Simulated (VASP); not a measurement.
All values below come from PBEsol GGA, VASP's PBE PAW potentials (set 64) (plane waves; VASP 6.6.1).

VASP ran on this input.

**INCAR**
```
SYSTEM = HfRh
PREC = Accurate
ENCUT = 300
EDIFF = 1E-6
NELM = 100
ALGO = Normal
LREAL = .FALSE.
LASPH = .TRUE.
ISMEAR = 0
SIGMA = 0.136
GGA = PS
LMAXMIX = 6
LWAVE = .FALSE.
LCHARG = .FALSE.
ISIF = 2
```

File KPOINTS:
```
Automatic mesh
0
Gamma
10 10 10
0 0 0
```

### POSCAR
```
HfRh
1
    3.2130440000     0.0000000000     0.0000000000
    0.0000000000     3.2130440000     0.0000000000
    0.0000000000     0.0000000000     3.2130440000
Hf Rh
1 1
Direct
  0.0000000000   0.0000000000   0.0000000000
  0.5000000000   0.5000000000   0.5000000000
```

POTCAR, in this order: Hf_pv Rh_pv (PBE.64 set). Program: vasp_std.

Q: What will the output report for the number of irreducible k-points (NKPTS), largest plane-wave count, number of space-group operations, FFT grid (NGX, NGY, NGZ)?

A: 
```json
{
 "number of irreducible k-points (NKPTS)": "56",
 "largest_plane_wave_count": "405",
 "number_of_space_group_operations": "48",
 "FFT grid (NGX, NGY, NGZ)": "18 × 18 × 18"
}
```

The structure comes from a computed database's HfRh entry; how it stands against other phases isn't given here. The cell was not relaxed at this level, and it was compressed on purpose: its volume is 5.9 % below that of the database entry. The electron count is odd and the run is not spin-polarised, which forces a metal.
